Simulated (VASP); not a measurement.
Write the native input for VASP 6.6.1 that does the following.

```
Task                   : single point
Functional             : PBE
Dispersion             : D3(BJ)
Potentials or basis    : VASP PAW PBE potentials, release 64 (Ta_pv, N, F)
Cutoff                 : 520 eV
k mesh                 : 12 × 12 × 1
Occupations            : gaussian, width 0.1 eV
Spin                   : no spin polarisation
Dipole correction      : yes
Further INCAR settings : ALGO = Normal; EDIFF = 1e-07; NBANDS = 28
```

The structure of Ta2NF2 lies in POSCAR:

```
Ta2NF2
1.0
    3.2803896325      0.0000000000      0.0000000000
   -1.6401948162      2.8409007560      0.0000000000
    0.0000000000      0.0000000000     34.0000000000
Ta N F
2 1 2
Direct
    0.3333333333      0.6666666667      0.5292596119
    0.6666666667      0.3333333333      0.4707403881
    0.0000000000      0.0000000000      0.5000000000
    0.6666666667      0.3333333333      0.5685870668
    0.3333333333      0.6666666667      0.4314129332
```

The cell was built by a generator and needn't be a form met in nature.

The input as run:

INCAR

```
SYSTEM = Ta2NF2
PREC     = Accurate       ! precision mode
ENCUT    = 520            ! plane-wave cutoff, eV
EDIFF    = 1E-7           ! SCF threshold, eV
ISMEAR   = 0              ! smearing method
SIGMA    = 0.1            ! smearing width, eV
LREAL    = .False.        ! projectors in reciprocal space
LASPH    = .True.         ! aspherical terms in the spheres
NELM     = 100            ! most SCF steps
ALGO     = Normal         ! electronic algorithm
ISIF     = 2              ! what is computed and relaxed
LWAVE    = .False.        ! write WAVECAR
LCHARG   = .True.         ! write CHGCAR
LDIPOL   = .True.       
IDIPOL   = 3            
DIPOL    = 0.5 0.5 0.500
GGA      = PE             ! functional
IVDW     = 12             ! dispersion correction
LELF     = .True.         ! ELF
LVHAR    = .True.       
LVACPOTAV= .True.       
NBANDS   = 28             ! bands
```

KPOINTS

```
Automatic mesh
0
Gamma
  12 12 1
  0 0 0
```

Potentials or basis: VASP PAW PBE potentials, release 64 (Ta_pv, N, F).

Command:

```sh
$ cat potpaw_PBE.64/Ta_pv/POTCAR potpaw_PBE.64/N/POTCAR potpaw_PBE.64/F/POTCAR > POTCAR
$ mpirun -np 1 vasp_std > vasp.out
```

It gave:

The largest force is 0.044 eV/Å. The band gap on the k mesh is none (metal or under the smearing width) and the dispersion energy per atom is -0.204 eV. The work function of the upper face is 3.63 eV and the work function of the lower face is 3.63 eV.

Caveat: an odd number of electrons without spin polarisation forces a metal; a magnetic or distorted state may lie lower.

It took 3.8 min on 1 thread of AMD EPYC 7R13 Processor (Zen 3) (shared host), peak memory 0.44 GiB.
